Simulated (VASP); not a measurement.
# LuN in VASP 6.6.1, single-point calculation

INCAR

```
LWAVE = .FALSE.
SIGMA = 0.02
LREAL = .FALSE.
ISIF = 2
EDIFF = 1E-8
NSW = 0
ALGO = Normal
NBANDS = 14
ENCUT = 520
LASPH = .TRUE.
PREC = Accurate
ISMEAR = -1
METAGGA = R2SCAN
LCHARG = .FALSE.
NELM = 120
NELECT = 13
IBRION = -1
```

KPOINTS

```
KPOINTS created by Atomic Simulation Environment
0
Gamma
10 10 10
0 0 0
```

POSCAR

```
Lu N
 1.0000000000000000
     0.0217939389000000    2.3689064005999998    2.3689064005999998
     2.3689064005999998    0.0217939389000000    2.3689064005999998
     2.3907003394999999    2.3907003394999999    0.0000000000000000
 Lu  N
   1   1
Cartesian
  0.0000000000000000  0.0000000000000000  0.0000000000000000
  2.3907003394999999  2.3907003394999999  2.3689064005999998
```

The recommended PBE PAW datasets give the neutral cell 14 valence electrons.

Command

```
mpirun -np 1 vasp_std
```

OSZICAR

```
N       E                     dE             d eps       ncg     rms          rms(c)
DAV:   1    -0.282879906862E+01   -0.28288E+01   -0.60106E+03  6586   0.106E+03
DAV:   2    -0.541948798017E+02   -0.51366E+02   -0.48593E+02  7778   0.392E+02
DAV:   3    -0.566094462521E+02   -0.24146E+01   -0.23477E+01  7020   0.740E+01
DAV:   4    -0.566257748810E+02   -0.16329E-01   -0.16308E-01  6868   0.348E+00
DAV:   5    -0.566258868559E+02   -0.11197E-03   -0.11196E-03  6584   0.233E-01    0.262E+01
DAV:   6    -0.541572696558E+02    0.24686E+01   -0.97383E-01  7782   0.223E+01    0.159E+01
DAV:   7    -0.541970442993E+02   -0.39775E-01   -0.52781E-01  8286   0.958E+00    0.523E+00
DAV:   8    -0.542214215560E+02   -0.24377E-01   -0.44832E-01  8056   0.688E+00    0.266E+00
DAV:   9    -0.541656059784E+02    0.55816E-01   -0.10163E-01  7954   0.334E+00    0.530E-01
DAV:  10    -0.541642130632E+02    0.13929E-02   -0.10356E-02  7348   0.829E-01    0.246E-01
DAV:  11    -0.541641992458E+02    0.13817E-04   -0.44725E-04  7418   0.267E-01    0.150E-02
DAV:  12    -0.541641906987E+02    0.85471E-05   -0.11207E-05  7140   0.305E-02    0.220E-02
DAV:  13    -0.541641948582E+02   -0.41595E-05   -0.27191E-06  8418   0.136E-02    0.763E-03
DAV:  14    -0.541641976382E+02   -0.27800E-05   -0.87658E-07  7296   0.859E-03    0.202E-03
DAV:  15    -0.541641972328E+02    0.40548E-06   -0.33924E-08  6552   0.165E-03    0.114E-03
DAV:  16    -0.541641967575E+02    0.47529E-06   -0.70109E-09  3042   0.823E-04    0.726E-05
DAV:  17    -0.541641968230E+02   -0.65556E-07   -0.15647E-09  2496   0.842E-04    0.105E-04
DAV:  18    -0.541641968835E+02   -0.60449E-07   -0.80226E-10  2436   0.547E-04    0.102E-04
DAV:  19    -0.541641968639E+02    0.19533E-07   -0.83477E-10  2436   0.514E-04    0.517E-05
DAV:  20    -0.541641968739E+02   -0.99712E-08   -0.44519E-10  2400   0.425E-04
   1 F= -.54164197E+02 E0= -.54162220E+02  d E =-.395381E-02
```

From OUTCAR

```
k-points           NKPTS =    171   k-points in BZ     NKDIM =    171   number of bands    NBANDS=     14

   NELECT =      13.0000    total number of electrons

   dimension x,y,z NGX =    28 NGY =   28 NGZ =   28
   dimension x,y,z NGXF=    56 NGYF=   56 NGZF=   56

  energy-cutoff  :      520.00
  volume of cell :       26.59
      direct lattice vectors                 reciprocal lattice vectors
     0.021793939  2.368906401  2.368906401    -0.213027713  0.213027713  0.211067858
     2.368906401  0.021793939  2.368906401     0.213027713 -0.213027713  0.211067858
     2.390700339  2.390700339  0.000000000     0.209143736  0.209143736 -0.211067858

 k-points in reciprocal lattice and weights: KPOINTS created by Atomic Simulation Env
   0.00000000  0.00000000  0.00000000       0.001
   0.10000000  0.00000000  0.00000000       0.004
   0.20000000  0.00000000  0.00000000       0.004
   0.30000000 -0.00000000  0.00000000       0.004
   0.40000000  0.00000000  0.00000000       0.004
   0.50000000  0.00000000  0.00000000       0.002
   0.10000000  0.10000000  0.00000000       0.002
   0.20000000  0.10000000  0.00000000       0.004
   ...

 E-fermi :   1.9140

 k-point     1 :       0.0000    0.0000    0.0000
  band No.  band energies     occupation
      1     -21.2479      2.00000
      2     -21.2430      2.00000
      3     -21.2415      2.00000
      4     -11.3356      2.00000
      5       2.9724      0.00000
      6       3.0070      0.00000
      7       3.0420      0.00000
      8       8.2488      0.00000
      9       8.2927      0.00000
     10       8.5173      0.00000
     11       8.5922      0.00000
     12      10.5645      0.00000
     13      10.5658      0.00000
     14      17.5262      0.00000

 k-point     2 :       0.1000    0.0000    0.0000
  band No.  band energies     occupation
      1     -21.3402      2.00000
      2     -21.2541      2.00000
      3     -21.2499      2.00000
      4     -11.1544      2.00000
      5       2.4484      0.00000
      6       2.6756      0.00000
      7       2.7299      0.00000
      8       8.3999      0.00000
      9       8.5213      0.00000
     10       8.7000      0.00000
     11       9.1756      0.00000
     12      11.0678      0.00000
     13      11.0680      0.00000
     14      18.2773      0.00000

 k-point     3 :       0.2000    0.0000    0.0000
  band No.  band energies     occupation
      1     -21.5852      2.00000
      2     -21.2703      2.00000
      3     -21.2689      2.00000
      4     -10.6797      2.00000
      5       1.2260      2.00000
      6       2.0242      0.00808
      7       2.0931      0.00026
      8       8.5756      0.00000
      9       9.2747      0.00000
     10       9.4395      0.00000
     11      10.4815      0.00000
     12      12.3318      0.00000
     13      12.3355      0.00000
     14      20.0446      0.00000

 k-point     4 :       0.3000   -0.0000    0.0000
  band No.  band energies     occupation
      1     -21.8673      2.00000
      2     -21.2923      2.00000
      3     -21.2901      2.00000
      4     -10.0820      2.00000
      5      -0.0105      2.00000
      6       1.3747      2.00000
      7       1.4571      2.00000
      8       9.1171      0.00000
      9      10.3702      0.00000
     10      10.5458      0.00000
     11      11.7774      0.00000
     12      13.9139      0.00000
     13      13.9224      0.00000
     14      20.6065      0.00000

 ...

  Total       -5.6268250     -5.6268250     -5.6150239     -0.1185412     -0.0000000     -0.0000000
  in kB     -339.1072312   -339.1072312   -338.3960269     -7.1440271     -0.0000000     -0.0000000
  external PRESSURE =    -338.8701631 kB  Pullay stress =       0.0000000 kB

 POSITION                                       TOTAL-FORCE (eV/Angst)
 -----------------------------------------------------------------------------------
      0.00000      0.00000      0.00000        -0.000000      0.000000      0.000000
      2.39070      2.39070      2.36891         0.000000      0.000000      0.000000
 -----------------------------------------------------------------------------------
    total drift:                                0.000000      0.000000      0.000000

  FREE ENERGIE OF THE ION-ELECTRON SYSTEM (eV)
  ---------------------------------------------------
  free  energy   TOTEN  =       -54.1641968739 eV

  energy  without entropy=      -54.1602430655  energy(sigma->0) =      -54.16221997
```

It converged. Results: pressure -33.9 GPa.

The cell is charged and sits in a uniform background.

On sound settings r²SCAN gives a gap of 0.58 eV on its mesh and a pressure of -1.7 GPa for the intended cell.

The run took about 8.1 min on one core of a shared host (Intel Xeon Platinum 8488C) and held 0.22 GiB at most.
